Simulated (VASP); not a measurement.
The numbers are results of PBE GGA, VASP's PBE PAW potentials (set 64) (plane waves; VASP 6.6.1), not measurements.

VASP ran on this input.

**INCAR**
```
ALGO = Fast
EDIFF = 1E-5
EDIFFG = -0.03
ENCUT = 400
GGA = PE
IBRION = 2
ISIF = 2
ISMEAR = 0
ISYM = 0
LASPH = T
LCHARG = F
LMAXMIX = 4
LREAL = Auto
LWAVE = F
NELECT = 286.0
NELM = 100
NELMIN = 4
NSW = 60
PREC = Normal
SIGMA = 0.05
SYSTEM = Ga35N36Si
```

File KPOINTS:
```
K-points
0
G
1 1 1
0 0 0
```

### POSCAR
```
Ga35N36Si
1
    4.8683178927    -8.4321738171     0.0000000000
    4.8683178927     8.4321738171     0.0000000000
    0.0000000000     0.0000000000    10.5562839806
Ga N Si
35 36 1
Direct
  0.2222220000   0.1111110000   0.2500000000
  0.1111110000   0.2222220000   0.0000000000
  0.2222220000   0.1111110000   0.7500000000
  0.1075820000   0.2211740000   0.4992540000
  0.2161800000   0.4414330000   0.2457970000
  0.1111110000   0.5555560000   0.0000000000
  0.2260990000   0.4435850000   0.7485860000
  0.1102450000   0.5540330000   0.5045960000
  0.2222220000   0.7777780000   0.2500000000
  0.1111110000   0.8888890000   0.0000000000
  0.2222220000   0.7777780000   0.7500000000
  0.1111110000   0.8888890000   0.5000000000
  0.5555560000   0.1111110000   0.2500000000
  0.4444440000   0.2222220000   0.0000000000
  0.5555560000   0.1111110000   0.7500000000
  0.4461440000   0.2185300000   0.4976840000
  0.5575120000   0.4476160000   0.2539430000
  0.4444440000   0.5555560000   0.0000000000
  0.5498240000   0.4400290000   0.7534860000
  0.5602940000   0.7819460000   0.2489580000
  0.4444440000   0.8888890000   0.0000000000
  0.5493940000   0.7740510000   0.7528080000
  0.4446970000   0.8860930000   0.4977150000
  0.8888890000   0.1111110000   0.2500000000
  0.7777780000   0.2222220000   0.0000000000
  0.8888890000   0.1111110000   0.7500000000
  0.7777780000   0.2222220000   0.5000000000
  0.8888890000   0.4444440000   0.2500000000
  0.7777780000   0.5555560000   0.0000000000
  0.8888890000   0.4444440000   0.7500000000
  0.7758290000   0.5530480000   0.4974090000
  0.8888890000   0.7777780000   0.2500000000
  0.7777780000   0.8888890000   0.0000000000
  0.8888890000   0.7777780000   0.7500000000
  0.7772860000   0.8904000000   0.5000870000
  0.2222220000   0.1111110000   0.4385000000
  0.1111110000   0.2222220000   0.1885000000
  0.2222220000   0.1111110000   0.9385000000
  0.1111110000   0.2222220000   0.6885000000
  0.2230530000   0.4445900000   0.4340300000
  0.1111110000   0.5555560000   0.1885000000
  0.2222220000   0.4444440000   0.9385000000
  0.1111110000   0.5555560000   0.6885000000
  0.2222220000   0.7777780000   0.4385000000
  0.1111110000   0.8888890000   0.1885000000
  0.2222220000   0.7777780000   0.9385000000
  0.1111110000   0.8888890000   0.6885000000
  0.5555560000   0.1111110000   0.4385000000
  0.4444440000   0.2222220000   0.1885000000
  0.5555560000   0.1111110000   0.9385000000
  0.4444440000   0.2222220000   0.6885000000
  0.5519610000   0.4441200000   0.4357410000
  0.4444440000   0.5555560000   0.1885000000
  0.5555560000   0.4444440000   0.9385000000
  0.4470490000   0.5578830000   0.6904340000
  0.5553230000   0.7724720000   0.4391340000
  0.4444440000   0.8888890000   0.1885000000
  0.5555560000   0.7777780000   0.9385000000
  0.4444440000   0.8888890000   0.6885000000
  0.8888890000   0.1111110000   0.4385000000
  0.7777780000   0.2222220000   0.1885000000
  0.8888890000   0.1111110000   0.9385000000
  0.7777780000   0.2222220000   0.6885000000
  0.8888890000   0.4444440000   0.4385000000
  0.7777780000   0.5555560000   0.1885000000
  0.8888890000   0.4444440000   0.9385000000
  0.7777780000   0.5555560000   0.6885000000
  0.8888890000   0.7777780000   0.4385000000
  0.7777780000   0.8888890000   0.1885000000
  0.8888890000   0.7777780000   0.9385000000
  0.7777780000   0.8888890000   0.6885000000
  0.4397140000   0.5552520000   0.4992920000
```

POTCAR, in this order: Ga N Si (PBE.64 set). Program: vasp_gam.

What VASP printed:

### OSZICAR
```
...
RMM:  10    -0.446189982803E+03    0.56872E-05   -0.89901E-05   327   0.175E-02
   2 F= -.44618998E+03 E0= -.44615467E+03  d E =-.125499E+01
       N       E                     dE             d eps       ncg     rms          rms(c)
DAV:   1    -0.446204945489E+03   -0.14957E-01   -0.46009E+00   400   0.512E+00    0.551E-01
RMM:   2    -0.446210185194E+03   -0.52397E-02   -0.91753E-02   360   0.611E-01    0.218E-01
RMM:   3    -0.446209742579E+03    0.44262E-03   -0.12879E-02   370   0.228E-01    0.131E-01
RMM:   4    -0.446209577913E+03    0.16467E-03   -0.35780E-03   364   0.112E-01    0.538E-02
RMM:   5    -0.446209635287E+03   -0.57373E-04   -0.79088E-04   410   0.520E-02    0.340E-02
RMM:   6    -0.446209637173E+03   -0.18858E-05   -0.10627E-04   335   0.216E-02    0.156E-02
RMM:   7    -0.446209639391E+03   -0.22178E-05   -0.22808E-05   233   0.101E-02
   3 F= -.44620964E+03 E0= -.44617428E+03  d E =-.127464E+01
       N       E                     dE             d eps       ncg     rms          rms(c)
DAV:   1    -0.446352461206E+03   -0.14282E+00   -0.56276E+01   368   0.184E+01    0.209E+00
RMM:   2    -0.446431486472E+03   -0.79025E-01   -0.11991E+00   360   0.221E+00    0.726E-01
RMM:   3    -0.446433006556E+03   -0.15201E-02   -0.17310E-01   369   0.823E-01    0.480E-01
RMM:   4    -0.446430163930E+03    0.28426E-02   -0.34336E-02   363   0.380E-01    0.195E-01
RMM:   5    -0.446430587309E+03   -0.42338E-03   -0.84593E-03   402   0.180E-01    0.103E-01
RMM:   6    -0.446430653122E+03   -0.65813E-04   -0.14775E-03   382   0.758E-02    0.494E-02
RMM:   7    -0.446430666762E+03   -0.13640E-04   -0.31361E-04   384   0.359E-02    0.223E-02
RMM:   8    -0.446430673382E+03   -0.66203E-05   -0.78659E-05   317   0.178E-02
   4 F= -.44643067E+03 E0= -.44639624E+03  d E =-.221034E+00
       N       E                     dE             d eps       ncg     rms          rms(c)
DAV:   1    -0.446430676130E+03   -0.93683E-05   -0.82778E-04   408   0.707E-02    0.892E-03
RMM:   2    -0.446430676843E+03   -0.71237E-06   -0.14478E-05   229   0.796E-03    0.394E-03
RMM:   3    -0.446430676834E+03    0.86966E-08   -0.19242E-06   195   0.310E-03    0.241E-03
RMM:   4    -0.446430676847E+03   -0.12833E-07   -0.22945E-07   104   0.156E-03
   5 F= -.44643068E+03 E0= -.44639624E+03  d E =-.221037E+00
       N       E                     dE             d eps       ncg     rms          rms(c)
DAV:   1    -0.446468362863E+03   -0.37686E-01   -0.69583E+00   360   0.672E+00    0.558E-01
RMM:   2    -0.446477368826E+03   -0.90060E-02   -0.13972E-01   360   0.819E-01    0.260E-01
RMM:   3    -0.446477784953E+03   -0.41613E-03   -0.21906E-02   392   0.302E-01    0.186E-01
RMM:   4    -0.446477153973E+03    0.63098E-03   -0.45415E-03   362   0.141E-01    0.622E-02
RMM:   5    -0.446477164526E+03   -0.10553E-04   -0.97969E-04   394   0.645E-02    0.350E-02
RMM:   6    -0.446477169778E+03   -0.52513E-05   -0.32508E-04   388   0.313E-02    0.212E-02
RMM:   7    -0.446477166981E+03    0.27970E-05   -0.39331E-05   272   0.138E-02
   6 F= -.44647717E+03 E0= -.44644328E+03  d E =-.464901E-01
       N       E                     dE             d eps       ncg     rms          rms(c)
DAV:   1    -0.446477987796E+03   -0.81802E-03   -0.20251E-01   432   0.114E+00    0.962E-02
RMM:   2    -0.446478240609E+03   -0.25281E-03   -0.40688E-03   360   0.139E-01    0.436E-02
RMM:   3    -0.446478259038E+03   -0.18429E-04   -0.68281E-04   395   0.520E-02    0.314E-02
RMM:   4    -0.446478242499E+03    0.16539E-04   -0.12754E-04   354   0.239E-02    0.108E-02
RMM:   5    -0.446478242607E+03   -0.10719E-06   -0.26184E-05   237   0.111E-02
   7 F= -.44647824E+03 E0= -.44644446E+03  d E =-.475658E-01
       N       E                     dE             d eps       ncg     rms          rms(c)
DAV:   1    -0.446487150014E+03   -0.89075E-02   -0.38130E+00   360   0.494E+00    0.374E-01
RMM:   2    -0.446492105210E+03   -0.49552E-02   -0.65508E-02   360   0.545E-01    0.152E-01
RMM:   3    -0.446492365182E+03   -0.25997E-03   -0.93018E-03   376   0.203E-01    0.110E-01
RMM:   4    -0.446492135701E+03    0.22948E-03   -0.17581E-03   362   0.909E-02    0.431E-02
RMM:   5    -0.446492165293E+03   -0.29592E-04   -0.52253E-04   408   0.447E-02    0.208E-02
RMM:   6    -0.446492166908E+03   -0.16150E-05   -0.61027E-05   309   0.175E-02
   8 F= -.44649217E+03 E0= -.44645865E+03  d E =-.139243E-01
       N       E                     dE             d eps       ncg     rms          rms(c)
DAV:   1    -0.446492322539E+03   -0.15725E-03   -0.81514E-02   432   0.723E-01    0.558E-02
RMM:   2    -0.446492432464E+03   -0.10993E-03   -0.14409E-03   360   0.810E-02    0.225E-02
RMM:   3    -0.446492440185E+03   -0.77208E-05   -0.21956E-04   380   0.308E-02    0.163E-02
RMM:   4    -0.446492435601E+03    0.45837E-05   -0.38991E-05   270   0.136E-02
   9 F= -.44649244E+03 E0= -.44645896E+03  d E =-.141930E-01
       N       E                     dE             d eps       ncg     rms          rms(c)
DAV:   1    -0.446496187734E+03   -0.37475E-02   -0.80088E-01   360   0.229E+00    0.175E-01
RMM:   2    -0.446497234670E+03   -0.10469E-02   -0.14121E-02   360   0.270E-01    0.830E-02
RMM:   3    -0.446497335141E+03   -0.10047E-03   -0.23202E-03   392   0.100E-01    0.567E-02
RMM:   4    -0.446497280523E+03    0.54618E-04   -0.40716E-04   362   0.449E-02    0.188E-02
RMM:   5    -0.446497283111E+03   -0.25876E-05   -0.92204E-05   357   0.202E-02
  10 F= -.44649728E+03 E0= -.44646400E+03  d E =-.484751E-02
       N       E                     dE             d eps       ncg     rms          rms(c)
DAV:   1    -0.446497392731E+03   -0.11221E-03   -0.28393E-02   432   0.431E-01    0.348E-02
RMM:   2    -0.446497437090E+03   -0.44358E-04   -0.55252E-04   360   0.539E-02    0.176E-02
RMM:   3    -0.446497441942E+03   -0.48524E-05   -0.93091E-05   323   0.203E-02    0.122E-02
RMM:   4    -0.446497440135E+03    0.18069E-05   -0.18279E-05   218   0.955E-03
  11 F= -.44649744E+03 E0= -.44646419E+03  d E =-.500453E-02
       N       E                     dE             d eps       ncg     rms          rms(c)
DAV:   1    -0.446498226066E+03   -0.78412E-03   -0.31461E-01   360   0.143E+00    0.104E-01
RMM:   2    -0.446498646172E+03   -0.42011E-03   -0.54181E-03   360   0.160E-01    0.458E-02
RMM:   3    -0.446498686318E+03   -0.40145E-04   -0.86950E-04   388   0.605E-02    0.315E-02
RMM:   4    -0.446498668617E+03    0.17701E-04   -0.14118E-04   362   0.259E-02    0.111E-02
RMM:   5    -0.446498670994E+03   -0.23775E-05   -0.38540E-05   254   0.128E-02
  12 F= -.44649867E+03 E0= -.44646555E+03  d E =-.123086E-02
       N       E                     dE             d eps       ncg     rms          rms(c)
DAV:   1    -0.446498672260E+03   -0.36432E-05   -0.34119E-04   376   0.470E-02    0.497E-03
RMM:   2    -0.446498673247E+03   -0.98765E-06   -0.10044E-05   217   0.704E-03    0.263E-03
RMM:   3    -0.446498673425E+03   -0.17776E-06   -0.15877E-06   175   0.281E-03    0.172E-03
RMM:   4    -0.446498673471E+03   -0.45440E-07   -0.32654E-07   101   0.176E-03
  13 F= -.44649867E+03 E0= -.44646556E+03  d E =-.123334E-02
       N       E                     dE             d eps       ncg     rms          rms(c)
DAV:   1    -0.446499003681E+03   -0.33026E-03   -0.16410E-01   360   0.105E+00    0.725E-02
RMM:   2    -0.446499234706E+03   -0.23102E-03   -0.28453E-03   360   0.119E-01    0.324E-02
RMM:   3    -0.446499264285E+03   -0.29579E-04   -0.49040E-04   400   0.451E-02    0.241E-02
RMM:   4    -0.446499252397E+03    0.11888E-04   -0.70092E-05   358   0.191E-02    0.825E-03
RMM:   5    -0.446499252480E+03   -0.83481E-07   -0.16685E-05   223   0.915E-03
  14 F= -.44649925E+03 E0= -.44646605E+03  d E =-.579010E-03
```

File OUTCAR:
```
------------------------ aborting loop because EDIFF is reached ----------------------------------------
  FORCE on cell =-STRESS in cart. coord.  units (eV):
  Direction    XX          YY          ZZ          XY          YZ          ZX
  --------------------------------------------------------------------------------------
  Total      -43.3523614    -42.9676865    -48.4118287     -0.0099846      0.0177030      0.0109931
  in kB      -80.1426687    -79.4315456    -89.4957744     -0.0184578      0.0327264      0.0203222
  external PRESSURE =     -83.0233296 kB  Pullay stress =       0.0000000 kB
  volume of cell :      866.68
      direct lattice vectors                 reciprocal lattice vectors
     4.868317893 -8.432173817  0.000000000     0.102704879 -0.059296690  0.000000000
     4.868317893  8.432173817  0.000000000     0.102704879  0.059296690  0.000000000
     0.000000000  0.000000000 10.556283981     0.000000000  0.000000000  0.094730305
  FREE ENERGIE OF THE ION-ELECTRON SYSTEM (eV)
  ---------------------------------------------------
  free  energy   TOTEN  =      -446.4992524803 eV

  energy  without entropy=     -446.4328551767  energy(sigma->0) =     -446.46605383

 reached required accuracy - stopping structural energy minimisation
```
(Selected blocks of OUTCAR.)

### CONTCAR
```
Ga35N36Si
   1.00000000000000
     4.8683178927000004   -8.4321738171000007    0.0000000000000000
     4.8683178927000004    8.4321738171000007    0.0000000000000000
     0.0000000000000000    0.0000000000000000   10.5562839805999999
  Ga              N               Si
    35    36     1
Direct
     0.2221720874433473    0.1110147633107391    0.2500784671155870
     0.1115953259012739    0.2232335822887585    0.0001224149483945
     0.2217538610268146    0.1103275836244060    0.7505161707612117
     0.1127181830459873    0.2218255463917540    0.5006495953598274
     0.2249693306095526    0.4457982398449633    0.2509271314639403
     0.1116380119713739    0.5549740289834155    0.0001018585334521
     0.2216748775322586    0.4438807010675026    0.7470474479840428
     0.1126415878304959    0.5571249823913768    0.5009028691543661
     0.2220654147185129    0.7776428131238765    0.2502121126579259
     0.1110600456088136    0.8888475658360462    0.0005267142684013
     0.2218273091657512    0.7777216962837750    0.7506650912297866
     0.1108131612429504    0.8885340572701576    0.5000307857660908
     0.5556721319349085    0.1111079949777023    0.2505562621445681
     0.4448258619933849    0.2231841778448290    0.0002821439211201
     0.5552591448137988    0.1107291332785687    0.7504836864321257
     0.4421683543975025    0.2216885573953964    0.5007082153935525
     0.5537801551133532    0.4458204182601933    0.2510423276295617
     0.4443622080070049    0.5554810600507016    0.9991563865865586
     0.5550797643477668    0.4437863501211264    0.7470595324843019
     0.5539975901420616    0.7746500883807345    0.2510244729340055
     0.4448709782927455    0.8882161194238924    0.0003950396177032
     0.5551118989733670    0.7773903673955436    0.7471588506604632
     0.4421818890565329    0.8862640331015410    0.5007574405898960
     0.8887085575399627    0.1110765890591740    0.2504912766962195
     0.7777027822925212    0.2221515253722743    0.0003598051831118
     0.8886588142880977    0.1107832052129968    0.7504069424416477
     0.7776464983012463    0.2219807532401160    0.5008585195512875
     0.8886502920475615    0.4442818630630486    0.2505275281536787
     0.7765276372695226    0.5549883279459383    0.0003877054912564
     0.8885506055626909    0.4442916658763644    0.7504899729099209
     0.7771309186979928    0.5570363762394878    0.5008007314911113
     0.8887787229568650    0.7777599048171100    0.2502474521653291
     0.7765476897143944    0.8882248308781485    0.0002250539543363
     0.8888908291134803    0.7775679531328091    0.7506995011075452
     0.7772648055822654    0.8863751624189943    0.5009617269238288
     0.2218270471405704    0.1105171616854801    0.4377011293878122
     0.1118009584418052    0.2239116875540386    0.1893153608593612
     0.2223316700068875    0.1113590240836953    0.9386165748857439
     0.1109145544893466    0.2217947729612104    0.6879759896019493
     0.2418143392841565    0.4540903121125557    0.4442650005002876
     0.1116901470928746    0.5544906392066499    0.1893047358296940
     0.2233749178467871    0.4449777968471315    0.9350720949805951
     0.1108580621149576    0.5554058809834352    0.6881371348944590
     0.2218184593935072    0.7774479592310161    0.4378245184686363
     0.1109902956436168    0.8887733043687837    0.1882693207870967
     0.2223303141022420    0.7775179964020598    0.9387057760527424
     0.1106743029001356    0.8884130087684484    0.6883313599566643
     0.5549937181104304    0.1104528705977568    0.4386670113894154
     0.4453773805918224    0.2238740886091267    0.1894442459128679
     0.5549921558180908    0.1107326633980424    0.9386498328078917
     0.4439997949491257    0.2217045749110835    0.6880193411768045
     0.5450474533364513    0.4539588248936730    0.4443211004973158
     0.4442746756825882    0.5554757763458101    0.1861225060502420
     0.5547318475411548    0.4449153987976733    0.9351095550276315
     0.4440092472540350    0.5551153438004943    0.6702981178693522
     0.5451825968158395    0.7572014605493322    0.4442637569536781
     0.4453269521911595    0.8879974546697486    0.1895378745428957
     0.5547464835002011    0.7763626181870067    0.9351482710915737
     0.4440367027786614    0.8884677983144842    0.6880289755029492
     0.8886881641720692    0.1104605314144857    0.4386060477607657
     0.7777397329127201    0.2222000102357505    0.1881861125799272
     0.8890310154472729    0.1108072307132438    0.9385365400468545
     0.7775215731102899    0.2219481516784567    0.6887190469833412
     0.8886456744612756    0.4444733163965633    0.4386533589627706
     0.7758169774554269    0.5545343423323360    0.1895267638192304
     0.8889205688115727    0.4448438417790412    0.9386292145266052
     0.7774092385589276    0.5553587834192198    0.6880697252771306
     0.8886859480446394    0.7775113712571660    0.4378502336240203
     0.7758932472276787    0.8880108906873716    0.1893545065300311
     0.8884048240912400    0.7774571178901635    0.9387748761955238
     0.7774715463907885    0.8884486839077322    0.6881681564699726
     0.4439600857534777    0.5550362931062719    0.4998885984899482
```

At this cut-off the stress carries a Pulay error, which pulls relaxed volumes low. The cell is charged, with a uniform compensating background, so its total energy and pressure hold spurious terms that depend on cell size and on the zero of the potential: the large negative pressure isn't a property of the material. The supercell is sampled at Γ alone, which is coarse: total energies, pressure and levels can be off, energies of defects by several tenths of an eV.

The cell is a supercell with a defect, built from GaN (wurtzite): Si_Ga, charge +3. Silicon on gallium is a single donor, so only one of the three missing electrons is the donor's. The other two leave holes at the top of the valence band, spread over three partly filled levels, and this isn't a true +3 state of the defect. The run is not spin-polarised, so no state with unpaired spins was tried.
